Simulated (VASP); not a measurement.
These are PBEsol GGA, VASP's PBE PAW potentials (set 64) (plane waves; VASP) values and carry that method's errors.

The input files of a VASP run:

**POSCAR**
```
SrHfO3
1
    4.0964791643     0.0000000000     0.0000000000
    0.0000000000     4.0145495810     0.0000000000
    0.0000000000     0.0000000000     4.0145495810
Sr Hf O
1 1 3
Direct
  0.5000000000   0.5000000000   0.5000000000
  0.0000000000   0.0000000000   0.0000000000
  0.0000000000   0.5000000000   0.0000000000
  0.5000000000   0.0000000000   0.0000000000
  0.0000000000   0.0000000000   0.5000000000
```

**INCAR**
```
# general
SYSTEM   =  SrHfO3
PREC     =  Accurate
ENCUT    =  600
LREAL    =  .False.
LASPH    =  .True.

# electronic loop
EDIFF    =  1E-7
NELM     =  100
ALGO     =  Normal
LMAXMIX  =  6

# smearing
ISMEAR   =  0
SIGMA    =  0.05

# functional
GGA      =  PS

# ions
ISIF     =  2

# output
LWAVE    =  .False.
LCHARG   =  .False.
```

KPOINTS:
```
Automatic mesh
0
Gamma
6 6 6
0 0 0
```

POTCAR, in this order: Sr_sv Hf_pv O (PBE.64 set). Program: vasp_std.

The resulting files:

OSZICAR:
```
       N       E                     dE             d eps       ncg     rms          rms(c)
DAV:   1     0.254928348768E+03    0.25493E+03   -0.23225E+04  1840   0.181E+03
DAV:   2    -0.374210986289E+02   -0.29235E+03   -0.28568E+03  2405   0.394E+02
DAV:   3    -0.507134176314E+02   -0.13292E+02   -0.13266E+02  2629   0.819E+01
DAV:   4    -0.511280154211E+02   -0.41460E+00   -0.41442E+00  2893   0.973E+00
DAV:   5    -0.511317357632E+02   -0.37203E-02   -0.37202E-02  2429   0.882E-01    0.766E+01
DAV:   6    -0.451786451058E+02    0.59531E+01   -0.35402E+01  2239   0.344E+01    0.631E+01
DAV:   7    -0.450716336924E+02    0.10701E+00   -0.20662E+00  2388   0.971E+00    0.315E+01
DAV:   8    -0.450533775200E+02    0.18256E-01   -0.14427E-01  2744   0.327E+00    0.362E+00
DAV:   9    -0.450480919847E+02    0.52855E-02   -0.62134E-02  2370   0.153E+00    0.178E+00
DAV:  10    -0.450472829091E+02    0.80908E-03   -0.69443E-03  2375   0.560E-01    0.171E-01
DAV:  11    -0.450473129698E+02   -0.30061E-04   -0.37080E-04  2443   0.139E-01    0.132E-01
DAV:  12    -0.450473169028E+02   -0.39330E-05   -0.14094E-04  2852   0.784E-02    0.291E-02
DAV:  13    -0.450473173668E+02   -0.46404E-06   -0.12045E-05  2495   0.216E-02    0.154E-02
DAV:  14    -0.450473167699E+02    0.59695E-06   -0.54459E-06  2394   0.164E-02    0.163E-02
DAV:  15    -0.450473167006E+02    0.69278E-07   -0.82964E-07  2286   0.647E-03
   1 F= -.45047317E+02 E0= -.45047317E+02  d E =-.934780E-19
```

File OUTCAR:
```
------------------------ aborting loop because EDIFF is reached ----------------------------------------
  FORCE on cell =-STRESS in cart. coord.  units (eV):
  Direction    XX          YY          ZZ          XY          YZ          ZX
  --------------------------------------------------------------------------------------
  Total        1.2465899      4.1050643      4.1050643      0.0000000      0.0000000      0.0000000
  in kB       30.2516993     99.6199098     99.6199098      0.0000000      0.0000000      0.0000000
  external PRESSURE =      76.4971730 kB  Pullay stress =       0.0000000 kB
  volume of cell :       66.02
      direct lattice vectors                 reciprocal lattice vectors
     4.096479164  0.000000000  0.000000000     0.244112068  0.000000000  0.000000000
     0.000000000  4.014549581  0.000000000     0.000000000  0.249093947  0.000000000
     0.000000000  0.000000000  4.014549581     0.000000000  0.000000000  0.249093947
  FREE ENERGIE OF THE ION-ELECTRON SYSTEM (eV)
  ---------------------------------------------------
  free  energy   TOTEN  =       -45.0473167006 eV

  energy  without entropy=      -45.0473167006  energy(sigma->0) =      -45.04731670
```
(Selected blocks of OUTCAR.)

The structure comes from a computed database's SrHfO3 entry (Pm-3m); how it stands against other phases isn't given here. This cell was strained or had an atom moved on purpose.
